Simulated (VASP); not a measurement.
# K3Be (Fm-3m) in VASP: further runs

The runs below take K3Be through single point, relaxation of cell and atoms, with r2SCAN.

Program: VASP 6.6.1. These are calculated values, not measurements. Logs are shortened: lines on timing, memory, paths and dates and some standing lists are left out, and cuts for length are marked.

**1. The cell of the first run**

Symmetry: Fm-3m, No. 225, cubic system. Conventional cell: a = 8.998 Å, b = 8.998 Å, c = 8.998 Å, α = 90.00°, β = 90.00°, γ = 90.00°. Be (site symmetry m-3m) has 14 K at 3.90 to 4.50 Å within 5.1 Å. Within 5.1 Å of K (site symmetry m-3m) lie 8 K at 3.90 Å and 6 Be at 4.50 Å. Within 5.1 Å of K (site symmetry -43m) lie 4 Be at 3.90 Å and 10 K at 3.90 to 4.50 Å.

**2. Single point, r2SCAN**

POSCAR

```
K3Be
1.0
    0.0000000000      4.4989748333      4.4989748333
    4.4989748333      0.0000000000      4.4989748333
    4.4989748333      4.4989748333      0.0000000000
Be K
1 3
Direct
    0.0000000000      0.0000000000      0.0000000000
    0.5000000000      0.5000000000      0.5000000000
    0.2500000000      0.2500000000      0.2500000000
    0.7500000000      0.7500000000      0.7500000000
```

INCAR.step1

```
  PREC = Accurate
  ENCUT = 520
  ISMEAR = -1
  SIGMA = 0.1
  LREAL = F
  LASPH = T
  NELM = 100
  NBANDS = 22
  GGA = PE
  ALGO = Normal
  EDIFF = 1E-4
  LWAVE = T
  LCHARG = F
```

INCAR.step2

```
  PREC = Accurate
  ENCUT = 520
  EDIFF = 1E-6
  ISMEAR = -1
  SIGMA = 0.1
  LREAL = F
  LASPH = T
  NELM = 100
  ALGO = Normal
  ISIF = 2
  LWAVE = F
  LCHARG = F
  METAGGA = R2SCAN
  LMIXTAU = T
  NBANDS = 22
  ISTART = 1
```

KPOINTS

```
regular mesh
0
Gamma
  5 5 5
```

Potentials or basis: VASP PAW PBE potentials, release 64 (Be, K_sv).

The run is started by

```sh
$ cat potpaw_PBE.64/Be/POTCAR potpaw_PBE.64/K_sv/POTCAR > POTCAR
$ cp INCAR.step1 INCAR
$ mpirun -np 1 vasp_std > vasp.out
$ cp INCAR.step2 INCAR
$ mpirun -np 1 vasp_std > vasp.out
```

OUTCAR:

```text
PREC = Accurate
   ENCUT = 520
   EDIFF = 1E-6
   ISMEAR = -1
   LREAL = F
   LASPH = T
   NELM = 100
   ISIF = 2
   METAGGA = R2SCAN
   ISTART = 1

 ion  position               nearest neighbor table
   1  0.000  0.000  0.000-
   2  0.500  0.500  0.500-
   3  0.250  0.250  0.250-
   4  0.750  0.750  0.750-

  LATTYP: Found a face centered cubic cell.
 ALAT       =     8.9979496666

  Lattice vectors:

 A1 = (   0.0000000000,   4.4989748333,   4.4989748333)
 A2 = (   4.4989748333,   0.0000000000,   4.4989748333)
 A3 = (   4.4989748333,   4.4989748333,   0.0000000000)

Analysis of symmetry for initial positions (statically):
=====================================================================
 Subroutine PRICEL returns:
 Original cell was already a primitive cell.

 Routine SETGRP: Setting up the symmetry group for a
 face centered cubic supercell.

 Subroutine GETGRP returns: Found 48 space group operations
 (whereof 48 operations were pure point group operations)
 out of a pool of 48 trial point group operations.

The static configuration has the point symmetry O_h .

Analysis of symmetry for dynamics (positions and initial velocities):
=====================================================================
 Subroutine PRICEL returns:
 Original cell was already a primitive cell.

 Routine SETGRP: Setting up the symmetry group for a
 face centered cubic supercell.

 Subroutine GETGRP returns: Found 48 space group operations
 (whereof 48 operations were pure point group operations)
 out of a pool of 48 trial point group operations.

The dynamic configuration has the point symmetry O_h .

 Subroutine INISYM returns: Found 48 space group operations
 (whereof 48 operations are pure point group operations),
 and found     1 'primitive' translations

----------------------------------------------------------------------------------------

                                     Primitive cell

  volume of cell :     182.1255

  direct lattice vectors                    reciprocal lattice vectors
     0.000000000  4.498974833  4.498974833    -0.111136430  0.111136430  0.111136430
     4.498974833  0.000000000  4.498974833     0.111136430 -0.111136430  0.111136430
     4.498974833  4.498974833  0.000000000     0.111136430  0.111136430 -0.111136430

  length of vectors
     6.362511226  6.362511226  6.362511226     0.192493943  0.192493943  0.192493943

  position of ions in fractional coordinates (direct lattice)
     0.000000000  0.000000000  0.000000000
     0.500000000  0.500000000  0.500000000
     0.250000000  0.250000000  0.250000000
     0.750000000  0.750000000  0.750000000

  ion indices of the primitive-cell ions
   primitive index   ion index
                 1           1
                 2           2
                 3           3
                 4           4

----------------------------------------------------------------------------------------

 KPOINTS: regular mesh

Automatic generation of k-mesh.
 Grid dimensions read from file:
 generate k-points for:    5    5    5

 Generating k-lattice:

  Cartesian coordinates                     Fractional coordinates (reciprocal lattice)
    -0.022227286  0.022227286  0.022227286     0.200000000  0.000000000  0.000000000
     0.022227286 -0.022227286  0.022227286     0.000000000  0.200000000  0.000000000
     0.022227286  0.022227286 -0.022227286     0.000000000  0.000000000  0.200000000

  Length of vectors
     0.038498789  0.038498789  0.038498789

  Shift w.r.t. Gamma in fractional coordinates (k-lattice)
     0.000000000  0.000000000  0.000000000

 Subroutine IBZKPT returns following result:
 ===========================================

 Found     10 irreducible k-points:

 Following reciprocal coordinates:
            Coordinates               Weight
  0.000000  0.000000  0.000000      1.000000
  0.200000  0.000000  0.000000      8.000000
  0.400000  0.000000  0.000000      8.000000
  0.200000  0.200000  0.000000      6.000000
  0.400000  0.200000  0.000000     24.000000
 -0.400000  0.200000  0.000000     24.000000
 -0.200000  0.200000  0.000000     12.000000
  0.400000  0.400000  0.000000      6.000000
 -0.400000  0.400000  0.000000     12.000000
 -0.400000  0.400000  0.200000     24.000000
   k-points           NKPTS =     10   k-points in BZ     NKDIM =     10   number of bands    NBANDS=     22
   number of dos      NEDOS =    301   number of ions     NIONS =      4
   total plane-waves  NPLWV = 110592
   dimension x,y,z NGX =    48 NGY =   48 NGZ =   48
   dimension x,y,z NGXF=    96 NGYF=   96 NGZF=   96
   ions per type =               1   3
   NGX,Y,Z   is equivalent  to a cutoff of  12.54, 12.54, 12.54 a.u.
   NGXF,Y,Z  is equivalent  to a cutoff of  25.08, 25.08, 25.08 a.u.
 SYSTEM =  unknown system
   PREC   = accura    normal or accurate (medium, high low for compatibility)
   ISTART =      1    job   : 0-new  1-cont  2-samecut
   ICHARG =      0    charge: 1-file 2-atom 10-const
   ISPIN  =      1    spin polarized calculation?
   LNONCOLLINEAR =      F non collinear calculations
   LSORBIT =      F    spin-orbit coupling
   LASPH  =      T    aspherical Exc in radial PAW
   ENCUT  =  520.0 eV  38.22 Ry    6.18 a.u.  11.83 11.83 11.83*2*pi/ulx,y,z
   NELM   =    100;   NELMIN=  2; NELMDL=  0     # of ELM steps
   EDIFF  = 0.1E-05   stopping-criterion for ELM
   LREAL  =      F    real-space projection
   EDIFFG = 0.1E-04   stopping-criterion for IOM
   NSW    =      0    number of steps for IOM
   IBRION =     -1    ionic relax: 0-MD 1-quasi-New 2-CG
   NFREE  =      0    steps in history (QN), initial steepest desc. (CG)
   ISIF   =      2    stress and relaxation
   ISYM   =      2    0-nonsym 1-usesym 2-fastsym
   POTIM  = 0.5000    time-step for ionic-motion
   TEBEG  =    0.0;   TEEND  =   0.0 temperature during run
   PSTRESS=    0.0 pullay stress
   NELECT =      29.0000    total number of electrons
   NUPDOWN=      -1.0000    fix difference up-down
   EMIN   =  10.00;   EMAX   =-10.00  energy-range for DOS
   EFERMI =   0.00;   METHOD = LEGACY
   ISMEAR =    -1;   SIGMA  =   0.10  broadening in eV -4-tet -1-fermi 0-gaus
   EFERMI_NEDOS =   21; number of points for ismear=-14 and -15
   IALGO  =     38    algorithm
   IMIX   =      4    mixing-type and parameters
     AMIX     =   0.40;   BMIX     =  1.00
     AMIX_MAG =   1.60;   BMIX_MAG =  1.00
  volume/ion in A,a.u.               =      45.53       307.26
  Fermi-wavevector in a.u.,A,eV,Ry     =   0.887327  1.676806 10.712548  0.787350
  Thomas-Fermi vector in A             =   2.008611
   LORBIT       =      0    0 simple, 1 ext, 2 COOP (PROOUT), +10 PAW based schemes
   METAGGA = R2SCAN    functional components
   LHFCALC =     F    Hartree Fock is set to
   AEXX    =    0.0000 exact exchange contribution
   IVDW    =     0    specifies the selected vdW correction
   LEPSILON=     F    determine dielectric tensor
   LRPA    =     F    only Hartree local field effects (RPA)
 non-spin polarized calculation
  energy-cutoff  :      520.00
  volume of cell :      182.13
 maximum number of plane-waves:      4920
   NGX = 23   NGY = 23   NGZ = 23

 number of electron      29.0000002 magnetization

 Free energy of the ion-electron system (eV)
  ---------------------------------------------------
  ext. energy  EPLUGINS =         0.00000000
  ---------------------------------------------------
  free energy    TOTEN  =       -19.84614696 eV

  energy without entropy =      -19.74510997  energy(sigma->0) =      -19.79562846

 E-fermi :   0.6133     XC(G=0):  -6.8754

 val. band max:        0.5210036170   @ k =  -0.4000   0.2000   0.0000
 cond. band min:       0.7060293631   @ k =  -0.4000   0.4000   0.2000
 fundamental gap:      0.1850257460
 Fermi energy:         0.6133076951

 k-point     1 :       0.0000    0.0000    0.0000
  band No.  band energies     occupation
      1     -33.2940      2.00000
      2     -32.6910      2.00000
      3     -32.6844      2.00000
      4     -16.0210      2.00000
      5     -16.0210      2.00000
      6     -16.0210      2.00000
[... 14 lines left out ...]
     21       3.3661      0.00000
     22       3.3662      0.00000

 k-point     2 :       0.2000    0.0000    0.0000
  band No.  band energies     occupation
      1     -33.2939      2.00000
      2     -32.6905      2.00000
      3     -32.6851      2.00000
      4     -16.0226      2.00000
      5     -16.0226      2.00000
      6     -16.0217      2.00000
[... 14 lines left out ...]
     21       3.5176      0.00000
     22       3.5177      0.00000

 k-point     3 :       0.4000    0.0000    0.0000
  band No.  band energies     occupation
      1     -33.2936      2.00000
      2     -32.6890      2.00000
      3     -32.6869      2.00000
      4     -16.0252      2.00000
      5     -16.0252      2.00000
      6     -16.0225      2.00000
[... 14 lines left out ...]
     21       3.9098      0.00000
     22       3.9098      0.00000

 k-point     4 :       0.2000    0.2000    0.0000
  band No.  band energies     occupation
      1     -33.2938      2.00000
      2     -32.6904      2.00000
      3     -32.6852      2.00000
      4     -16.0247      2.00000
      5     -16.0247      2.00000
      6     -16.0190      2.00000
[... 14 lines left out ...]
     21       3.7726      0.00000
     22       3.7726      0.00000

 k-point     5 :       0.4000    0.2000    0.0000
  band No.  band energies     occupation
      1     -33.2936      2.00000
      2     -32.6894      2.00000
      3     -32.6864      2.00000
      4     -16.0274      2.00000
      5     -16.0268      2.00000
      6     -16.0195      2.00000
[... 14 lines left out ...]
     21       4.1278      0.00000
     22       4.3371      0.00000

 k-point     6 :      -0.4000    0.2000    0.0000
  band No.  band energies     occupation
      1     -33.2935      2.00000
      2     -32.6882      2.00000
      3     -32.6877      2.00000
      4     -16.0271      2.00000
      5     -16.0257      2.00000
      6     -16.0228      2.00000
[... 14 lines left out ...]
     21       3.9021      0.00000
     22       4.3012      0.00000

 k-point     7 :      -0.2000    0.2000    0.0000
  band No.  band energies     occupation
      1     -33.2937      2.00000
      2     -32.6897      2.00000
      3     -32.6861      2.00000
      4     -16.0249      2.00000
      5     -16.0241      2.00000
      6     -16.0226      2.00000
[... 14 lines left out ...]
     21       3.5119      0.00000
     22       4.2325      0.00000

 k-point     8 :       0.4000    0.4000    0.0000
  band No.  band energies     occupation
      1     -33.2935      2.00000
      2     -32.6894      2.00000
      3     -32.6866      2.00000
      4     -16.0307      2.00000
      5     -16.0307      2.00000
      6     -16.0154      2.00000
[... 14 lines left out ...]
     21       4.4668      0.00000
     22       4.6083      0.00000

 k-point     9 :      -0.4000    0.4000    0.0000
  band No.  band energies     occupation
      1     -33.2934      2.00000
      2     -32.6888      2.00000
      3     -32.6872      2.00000
      4     -16.0305      2.00000
      5     -16.0299      2.00000
      6     -16.0176      2.00000
[... 14 lines left out ...]
     21       4.3817      0.00000
     22       4.6539      0.00000

 k-point    10 :      -0.4000    0.4000    0.2000
  band No.  band energies     occupation
      1     -33.2934      2.00000
      2     -32.6886      2.00000
      3     -32.6874      2.00000
      4     -16.0307      2.00000
      5     -16.0255      2.00000
      6     -16.0209      2.00000
[... 14 lines left out ...]
     21       4.2893      0.00000
     22       4.4531      0.00000

------------------------ aborting loop because EDIFF is reached ----------------------------------------

  FORCE on cell =-STRESS in cart. coord.  units (eV):
  Direction    XX          YY          ZZ          XY          YZ          ZX
  --------------------------------------------------------------------------------------
  -------------------------------------------------------------------------------------
  Total       -0.1242327     -0.1242327     -0.1242327      0.0000000      0.0000000      0.0000000
  in kB       -1.0928886     -1.0928886     -1.0928886      0.0000000      0.0000000      0.0000000
  external PRESSURE =      -1.0928886 kB  Pullay stress =       0.0000000 kB

 VOLUME and BASIS-vectors are now :
 -----------------------------------------------------------------------------
  energy-cutoff  :      520.00
  volume of cell :      182.13
      direct lattice vectors                 reciprocal lattice vectors
     0.000000000  4.498974833  4.498974833    -0.111136430  0.111136430  0.111136430
     4.498974833  0.000000000  4.498974833     0.111136430 -0.111136430  0.111136430
     4.498974833  4.498974833  0.000000000     0.111136430  0.111136430 -0.111136430

 POSITION                                       TOTAL-FORCE (eV/Angst)
 -----------------------------------------------------------------------------------
      0.00000      0.00000      0.00000        -0.000000      0.000000     -0.000000
      4.49897      4.49897      4.49897        -0.000000      0.000000     -0.000000
      2.24949      2.24949      2.24949        -0.000000     -0.000000     -0.000000
      6.74846      6.74846      6.74846         0.000000      0.000000      0.000000
 -----------------------------------------------------------------------------------
    total drift:                               -0.000000     -0.000000     -0.000000

  FREE ENERGIE OF THE ION-ELECTRON SYSTEM (eV)
  ---------------------------------------------------
  free  energy   TOTEN  =       -19.8461469557 eV

  energy  without entropy=      -19.7451099688  energy(sigma->0) =      -19.79562846
```

Run time: 4.5 min. Hardware: 1 thread of Intel Xeon 8259CL, shared host; peak memory 0.37 GiB.

Results:

```
Free energy            : -19.8461 eV
Pressure               : -0.1 GPa
Band gap on the k mesh : zero (an odd number of electrons rules out a gap without spin polarisation)
```

Caveat: the PAW data sets were made with another functional, which shifts forces and pressure a little.

**3. Relaxation of cell and atoms, r2SCAN**

This run uses another cell than the first one, of 44.64 Å³/atom.

POSCAR

```
K3Be
1.0
    0.0000000000      4.4693754577      4.4693754577
    4.4693754577      0.0000000000      4.4693754577
    4.4693754577      4.4693754577      0.0000000000
Be K
1 3
Direct
    0.0000000000      0.0000000000      0.0000000000
    0.5000000000      0.5000000000      0.5000000000
    0.2500000000      0.2500000000      0.2500000000
    0.7500000000      0.7500000000      0.7500000000
```

INCAR.step1

```
SYSTEM = K3Be
ALGO = Normal
EDIFF = 1E-4
ENCUT = 600
GGA = PE
ISMEAR = -1
LASPH = .TRUE.
LCHARG = .FALSE.
LREAL = .FALSE.
LWAVE = .TRUE.
NELM = 100
PREC = Accurate
SIGMA = 0.1
```

INCAR.step2

```
SYSTEM = K3Be
ALGO = Normal
EDIFF = 1E-7
EDIFFG = -0.01
ENCUT = 600
IBRION = 2
ISIF = 3
ISMEAR = -1
ISTART = 1
LASPH = .TRUE.
LCHARG = .FALSE.
LMIXTAU = .TRUE.
LREAL = .FALSE.
LWAVE = .FALSE.
METAGGA = R2SCAN
NELM = 100
NSW = 80
PREC = Accurate
SIGMA = 0.1
```

KPOINTS

```
k-points
0
G
  5 5 5
  0 0 0
```

Potentials or basis: VASP PAW PBE potentials, release 64 (Be, K_sv).

The run is started by

```sh
$ cat potpaw_PBE.64/Be/POTCAR potpaw_PBE.64/K_sv/POTCAR > POTCAR
$ cp INCAR.step1 INCAR
$ mpirun -np 1 vasp_std > vasp.out
$ cp INCAR.step2 INCAR
$ mpirun -np 1 vasp_std > vasp.out
```

It took 9.4 min on 1 thread of Intel Xeon 8259CL, shared host; peak memory 0.42 GiB.

Results (log left out):

```yaml
Free_energy: -19.8486 eV
Relaxed_volume: 44.71 Å³/atom
Relaxed_cell: a = 6.324 Å, b = 6.324 Å, c = 6.324 Å, α = 60.00°, β = 60.00°, γ = 60.00°
Space_group_after_relaxing_to_0.1_Å: Fm-3m (No. 225)
Energy_gained_by_relaxing: 0.0 meV/atom
Ionic_steps: 2
Pressure_after_relaxing: 0.0 GPa
Band_gap_on_the_k_mesh: zero (an odd number of electrons rules out a gap without spin polarisation)
```

Final structure:
```cif
data_structure
_symmetry_space_group_name_H-M 'P 1'
_symmetry_Int_Tables_number 1
_cell_length_a 6.3238
_cell_length_b 6.3238
_cell_length_c 6.3238
_cell_angle_alpha 60.000
_cell_angle_beta 60.000
_cell_angle_gamma 60.000
_cell_volume 178.82
loop_
_atom_site_label
_atom_site_type_symbol
_atom_site_fract_x
_atom_site_fract_y
_atom_site_fract_z
_atom_site_occupancy
Be1 Be 0.00000 0.00000 0.00000 1
K1 K 0.50000 0.50000 0.50000 1
K2 K 0.25000 0.25000 0.25000 1
K3 K 0.75000 0.75000 0.75000 1
```

Levels at points of the mesh, in eV from the Fermi level:
```csv
k point,band 12,band 13,band 14,band 15,band 16,band 17
"(0.00, 0.00, 0.00)",-15.98,-3.74,0.64,0.64,0.64,1.42
```

Caveat: the PAW data sets were made with another functional, which shifts forces and pressure a little.

The gap in the log of VASP goes by the Fermi energy; the results here count the filled bands.